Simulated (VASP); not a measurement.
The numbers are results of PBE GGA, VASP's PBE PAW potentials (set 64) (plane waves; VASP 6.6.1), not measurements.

A VASP calculation is set up with these files.

KPOINTS:
```
Automatic mesh
0
Gamma
6 6 6
0 0 0
```

File POSCAR:
```
SrTe
4.7542990
 -0.0017677641   0.7071056303   0.7071056303
  0.7053378662   0.0000000000   0.7053378662
  0.7071056303   0.7071056303  -0.0017677641
Sr Te
1 1
Cartesian
  0.0000000000   0.0000000000   0.0000000000
  0.7053378662   0.7071056303   0.7053378662
```

### INCAR
```
ALGO  =  Normal
EDIFF  =  1E-7
ENCUT  =  480
GGA  =  PE
ISIF  =  2
ISMEAR  =  0
LASPH  =  T
LCHARG  =  F
LMAXMIX  =  4
LREAL  =  F
LWAVE  =  F
NELM  =  100
PREC  =  Accurate
SIGMA  =  0.05
SYSTEM  =  SrTe
```

POTCAR, in this order: Sr_sv Te (PBE.64 set). Program: vasp_std.

Estimate the energy per atom (σ→0).

```yaml
energy per atom (σ→0): -4.134 eV/atom
```

**OSZICAR**
```
...
DAV:   7    -0.826791435861E+01   -0.52872E-02   -0.23200E-01  1560   0.319E+00    0.975E-01
DAV:   8    -0.826724133512E+01    0.67302E-03   -0.26767E-02  1372   0.824E-01    0.274E-01
DAV:   9    -0.826751367763E+01   -0.27234E-03   -0.94225E-04  1460   0.240E-01    0.864E-02
DAV:  10    -0.826772703959E+01   -0.21336E-03   -0.17190E-04  1348   0.928E-02    0.182E-02
DAV:  11    -0.826775327912E+01   -0.26240E-04   -0.28184E-05  1420   0.357E-02    0.238E-02
DAV:  12    -0.826775414805E+01   -0.86894E-06   -0.23077E-06  1584   0.889E-03    0.284E-03
DAV:  13    -0.826775416412E+01   -0.16064E-07   -0.31140E-07  1444   0.313E-03
   1 F= -.82677542E+01 E0= -.82677542E+01  d E =-.146243E-15
```

The compound is SrTe in the rock salt structure. This cell was strained or had an atom moved on purpose.
